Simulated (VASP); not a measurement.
VASP runs on Ta (bcc) share one base input (PBE GGA, plane waves, VASP's PBE PAW potentials (set 64)) and change the settings named in each case.

**INCAR**
```
SYSTEM=Ta
EDIFF=1E-6   ! SCF stop (eV)
ISIF=2
LASPH=T   ! aspherical one-centre terms
GGA=PE
ISMEAR=1
SIGMA=0.1   ! width (eV)
PREC=Accurate
LCHARG=F
LREAL=F   ! projection in real space or not
LWAVE=F
ALGO=Normal   ! blocked Davidson
NELM=100
ENCUT=400
LMAXMIX=6
```

**POSCAR**
```
Ta
3.3586440
 -0.5000000000   0.4856763622   0.4774614398
  0.5000000000  -0.4856763622   0.4774614398
  0.5000000000   0.4856763622  -0.4774614398
Ta
1
Cart
  0.0000000000   0.0000000000   0.0000000000
```

### KPOINTS
```
Automatic
0
gamma
14 14 14
0 0 0
```

POTCAR, in this order: Ta_pv (PBE.64 set). Program: vasp_std.

```tsv
change	E(σ→0) (eV/atom)	pressure (GPa)
base run	-11.7909	8.81
ENCUT = 520, POTCAR Ta (PBE.64 set)	-11.8497	?
ENCUT = 520	-11.7913	8.85
ENCUT = 800	-11.7917	8.89
```

### Question
What belongs in the gaps?

### Answer

- ENCUT = 520, POTCAR Ta (PBE.64 set), pressure (GPa): 6.73

Energies of different potentials or functionals have different zeros. Unless said otherwise, spin-orbit coupling is left out, though it shifts the bands of the heavy elements here.

Left out are runs that ran out of time, are held back, or changed the cell or the kind of run, fixed moments of cells without a moment, rows past the twelfth, gaps on odd meshes, pressures of charged cells and columns that move by less than the noise.

The compound is Ta in the bcc structure. The cell was not relaxed at this level, it is distorted from the ideal structure.
